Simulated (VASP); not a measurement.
Data:

```xyz
2
Lattice="0.0000 2.5700 2.5700 2.5700 0.0000 2.5700 2.5700 2.5700 0.0000" Properties=species:S:1:pos:R:3 pbc="T T T"
Li     0.0000     0.0000     0.0000
Cl     2.5700     2.5700     2.5700
```

Method: PBE GGA, VASP's PBE PAW potentials (set 64) (plane waves; VASP 6.6.1). Numerical set-up: 600 eV cut-off, 8×8×8 Γ-centred mesh, Gaussian smearing of 0.050 eV, potentials Li_sv Cl.

Each row applies one change to this cell, which was relaxed at other settings and keeps the small stress of the first row; at a fixed cut-off the stress holds a Pulay part, so it need not integrate to ΔE exactly. Stress is in GPa, positive when the cell is compressed; gaps are those on the k-mesh, and 0.00 means metallic.

| change | ΔE (meV/atom) | σxx | σyy | σzz | largest shear component, with its sign (GPa) | gap (eV) |
|---|---|---|---|---|---|---|
| none | 0.0 | 0.09 | 0.09 | 0.09 | 0.00 | 6.31 |
| uniaxial strain of +1.5 % along x | 0.3 | -0.63 | -0.23 | -0.23 | 0.00 | 6.20 |
| isotropic strain of +2.0 % | 4.7 | -1.60 | -1.60 | -1.60 | 0.00 | 5.98 |
| shear strain γ_xy = +3.0 % | 1.2 | 0.12 | 0.12 | 0.08 | -0.76 | 6.21 |
| shear strain γ_xy = +4.0 % | 2.2 | 0.14 | 0.14 | 0.06 | -1.01 | 6.17 |
| biaxial strain of -3.0 % in the xy plane | 9.2 | 2.86 | 2.86 | 1.50 | 0.00 | 6.62 |

Failed runs are left out, and for metals the shear rows, which the mesh's noise covers.

The compound is LiCl in the rock salt structure. The cell was not relaxed at this level.
